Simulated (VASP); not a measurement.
These are PBE GGA with D3 dispersion (Becke-Johnson damping), VASP's PBE PAW potentials (set 64) (plane waves; VASP) values and carry that method's errors.

Input for VASP

INCAR:
```
! general
SYSTEM   =  WS2 slab of WS2/Ir
PREC     =  Normal
ENCUT    =  350   ! plane-wave cut-off (eV)
LREAL    =  Auto   ! projection in real space or not
LASPH    =  .TRUE.   ! aspherical one-centre terms
SYMPREC  =  1E-4

! electronic loop
EDIFF    =  1E-5   ! SCF stop (eV)
NELM     =  100
NELMIN   =  4
ALGO     =  Normal
LMAXMIX  =  6   ! l cut-off of mixed one-centre charges

! smearing
ISMEAR   =  0   ! Gaussian
SIGMA    =  0.05

! functional
GGA      =  PE   ! PBE
IVDW     =  12

! ions
IBRION   =  2
NSW      =  70   ! most ionic steps
ISIF     =  2   ! forces and stress, cell fixed
EDIFFG   =  -0.03   ! ionic stop

! output
LWAVE    =  .TRUE.
LCHARG   =  .FALSE.

! other
LDIPOL   =  .TRUE.
IDIPOL   =  3
DIPOL    =  0.5 0.5 0.5
```

**POSCAR**
```
WS2 slab of WS2/Ir
1.0
  5.4559600000   0.0000000000   0.0000000000
 -2.7279800000   4.7250000000   0.0000000000
  0.0000000000   0.0000000000  18.1539200000
W S
3 6
Cart
  1.8186515147   0.0000000000   9.0769600000
  1.8186542427   3.1500015750   9.0769600000
 -0.9093257573   1.5749984250   9.0769600000
  0.9093257573   1.5749984250  10.6539184147
  0.9093257573   1.5749984250   7.5000015853
  3.6373084853   0.0000000000  10.6539184147
  3.6373084853   0.0000000000   7.5000015853
 -1.8186542427   3.1500015750  10.6539184147
 -1.8186542427   3.1500015750   7.5000015853
```

File KPOINTS:
```
Automatic mesh
0
Gamma
5 5 1
0 0 0
```

POTCAR, in this order: W S (PBE.64 set). Program: vasp_std.

The resulting files:

**OUTCAR**
```
 ion  position               nearest neighbor table
   1  0.333  0.000  0.500-   4 2.41   5 2.41   8 2.41   9 2.41   6 2.41   7 2.41   3 3.15   2 3.15
                             3 3.15   2 3.15   3 3.15   2 3.15
   2  0.667  0.667  0.500-   8 2.41   9 2.41   6 2.41   7 2.41   4 2.41   5 2.41   1 3.15   3 3.15
                             1 3.15   3 3.15   3 3.15   1 3.15
   3  0.000  0.333  0.500-   4 2.41   5 2.41   6 2.41   7 2.41   8 2.41   9 2.41   1 3.15   2 3.15
                             1 3.15   2 3.15   2 3.15   1 3.15
   4  0.333  0.333  0.587-   3 2.41   1 2.41   2 2.41
   5  0.333  0.333  0.413-   3 2.41   1 2.41   2 2.41
   6  0.667  0.000  0.587-   2 2.41   3 2.41   1 2.41
   7  0.667  0.000  0.413-   2 2.41   3 2.41   1 2.41
   8  0.000  0.667  0.587-   2 2.41   1 2.41   3 2.41
   9  0.000  0.667  0.413-   2 2.41   1 2.41   3 2.41
  LATTYP: Found a hexagonal cell.
 ALAT       =     5.4559600000
 C/A-ratio  =     3.3273557724
 Subroutine PRICEL returns following result:
  LATTYP: Found a hexagonal cell.
 ALAT       =     3.1500062810
 C/A-ratio  =     5.7631377148
 Subroutine GETGRP returns: Found 12 space group operations
The static configuration has the point symmetry D_3h.
The dynamic configuration has the point symmetry D_3h.
 Subroutine INISYM returns: Found 12 space group operations
 Subroutine IBZKPT returns following result:
...
```

File OSZICAR:
```
       N       E                     dE             d eps       ncg     rms          rms(c)
DAV:   1     0.389255848615E+03    0.38926E+03   -0.16580E+04   320   0.961E+02
DAV:   2    -0.198055460066E+02   -0.40906E+03   -0.40221E+03   464   0.235E+02
DAV:   3    -0.737507591256E+02   -0.53945E+02   -0.53758E+02   384   0.988E+01
DAV:   4    -0.753840128624E+02   -0.16333E+01   -0.16290E+01   480   0.198E+01
DAV:   5    -0.754168664799E+02   -0.32854E-01   -0.32826E-01   472   0.250E+00    0.500E+01
DAV:   6    -0.717524400625E+02    0.36644E+01   -0.20993E+01   472   0.183E+01    0.234E+01
DAV:   7    -0.713072631345E+02    0.44518E+00   -0.60137E+00   440   0.115E+01    0.106E+01
DAV:   8    -0.711339390270E+02    0.17332E+00   -0.80974E-01   472   0.454E+00    0.168E+00
DAV:   9    -0.711234757705E+02    0.10463E-01   -0.11824E-01   488   0.156E+00    0.541E-01
DAV:  10    -0.711192730161E+02    0.42028E-02   -0.29959E-02   464   0.789E-01    0.579E-01
DAV:  11    -0.711185468763E+02    0.72614E-03   -0.67640E-03   472   0.386E-01    0.118E-01
DAV:  12    -0.711178257740E+02    0.72110E-03   -0.33911E-03   448   0.247E-01    0.101E-01
DAV:  13    -0.711179801581E+02   -0.15438E-03   -0.23874E-04   416   0.754E-02    0.367E-02
DAV:  14    -0.711183034028E+02   -0.32324E-03   -0.12018E-04   400   0.433E-02    0.242E-02
DAV:  15    -0.711184049750E+02   -0.10157E-03   -0.39139E-05   360   0.245E-02    0.348E-02
DAV:  16    -0.711185363193E+02   -0.13134E-03   -0.32532E-05   328   0.202E-02    0.872E-03
DAV:  17    -0.711185850820E+02   -0.48763E-04   -0.64404E-06   288   0.118E-02    0.131E-02
DAV:  18    -0.711186552160E+02   -0.70134E-04   -0.31556E-06   280   0.696E-03    0.104E-02
DAV:  19    -0.711186903001E+02   -0.35084E-04   -0.11483E-06   280   0.385E-03    0.375E-03
DAV:  20    -0.711187321636E+02   -0.41864E-04   -0.30106E-06   280   0.391E-03    0.357E-03
DAV:  21    -0.711187420747E+02   -0.99111E-05   -0.92903E-07   280   0.299E-03
   1 F= -.73930928E+02 E0= -.73930928E+02  d E =-.739309E+02
```

File OUTCAR:
```
------------------------ aborting loop because EDIFF is reached ----------------------------------------
 Edisp (eV)   -2.81219
  FORCE on cell =-STRESS in cart. coord.  units (eV):
  Direction    XX          YY          ZZ          XY          YZ          ZX
  --------------------------------------------------------------------------------------
  Total       0.18048     0.18048    -0.29829     0.00000     0.00000     0.00000
  in kB       0.61788     0.61788    -1.02117     0.00000     0.00000     0.00000
  external pressure =        0.07 kB  Pullay stress =        0.00 kB
  volume of cell :      468.00
      direct lattice vectors                 reciprocal lattice vectors
     5.455960000  0.000000000  0.000000000     0.183285801  0.105820106  0.000000000
    -2.727980000  4.725000000  0.000000000     0.000000000  0.211640212  0.000000000
     0.000000000  0.000000000 18.153920000     0.000000000  0.000000000  0.055084522
 POSITION                                       TOTAL-FORCE (eV/Angst)
 -----------------------------------------------------------------------------------
      1.81865      0.00000      9.07696         0.000000     -0.000000      0.000000
      1.81865      3.15000      9.07696        -0.000000     -0.000000      0.000000
     -0.90933      1.57500      9.07696        -0.000000      0.000000     -0.000000
      0.90933      1.57500     10.65392         0.000000      0.000000      0.000741
      0.90933      1.57500      7.50000         0.000000     -0.000000     -0.000741
      3.63731      0.00000     10.65392         0.000000     -0.000000      0.000741
      3.63731      0.00000      7.50000         0.000000     -0.000000     -0.000741
     -1.81865      3.15000     10.65392        -0.000000     -0.000000      0.000741
     -1.81865      3.15000      7.50000        -0.000000     -0.000000     -0.000741
 -----------------------------------------------------------------------------------
    total drift:                                0.000012      0.000020      0.000001
  FREE ENERGIE OF THE ION-ELECTRON SYSTEM (eV)
  ---------------------------------------------------
  free  energy   TOTEN  =       -73.9309276716 eV

  energy  without entropy=      -73.9309276716  energy(sigma->0) =      -73.93092767

 reached required accuracy - stopping structural energy minimisation
```
(Selected blocks of OUTCAR.)

### OUTCAR
```
 val. band max:       -1.7606589867   @ k =   0.0000   0.0000   0.0000

 cond. band min:       0.1887148907   @ k =   0.0000   0.0000   0.0000


 Fermi energy:        -1.5198165804

 k-point     1 :       0.0000    0.0000    0.0000
  band No.  band energies     occupation
      1     -16.6085      2.00000
      2     -15.0431      2.00000
      3     -14.1016      2.00000
      4     -14.1016      2.00000
      5     -13.9899      2.00000
      6     -13.9899      2.00000
      7      -8.2262      2.00000
      8      -7.6101      2.00000
      9      -7.6100      2.00000
     10      -7.1814      2.00000
     11      -7.1814      2.00000
     12      -6.3219      2.00000
     13      -6.3218      2.00000
     14      -5.6934      2.00000
     15      -5.6934      2.00000
     16      -5.0819      2.00000
     17      -5.0819      2.00000
     18      -4.5650      2.00000
     19      -4.5650      2.00000
     20      -4.2314      2.00000
     21      -4.2314      2.00000
     22      -3.9816      2.00000
     23      -3.3055      2.00000
     24      -3.3055      2.00000
     25      -1.9428      2.00000
     26      -1.7607      2.00000
     27      -1.7607      2.00000
     28       0.1887      0.00000
     29       0.1887      0.00000
     30       1.2044      0.00000
     31       1.2063      0.00000
     32       1.3280      0.00000

 k-point     2 :       0.2000   -0.0000    0.0000
  band No.  band energies     occupation
      1     -16.3901      2.00000
      2     -14.9513      2.00000
      3     -14.3317      2.00000
      4     -14.2322      2.00000
      5     -14.0945      2.00000
      6     -14.0613      2.00000
      7      -7.9601      2.00000
      8      -7.7591      2.00000
      9      -7.5169      2.00000
     10      -7.3763      2.00000
     11      -7.2759      2.00000
     12      -6.0993      2.00000
     13      -5.9215      2.00000
     14      -5.3496      2.00000
     15      -5.3122      2.00000
     16      -5.2273      2.00000
...
```

Unless said otherwise, spin-orbit coupling is left out, though it shifts the bands of the heavy elements here.

The cell is a thin slab with vacuum, built from WS2 (2H layered).
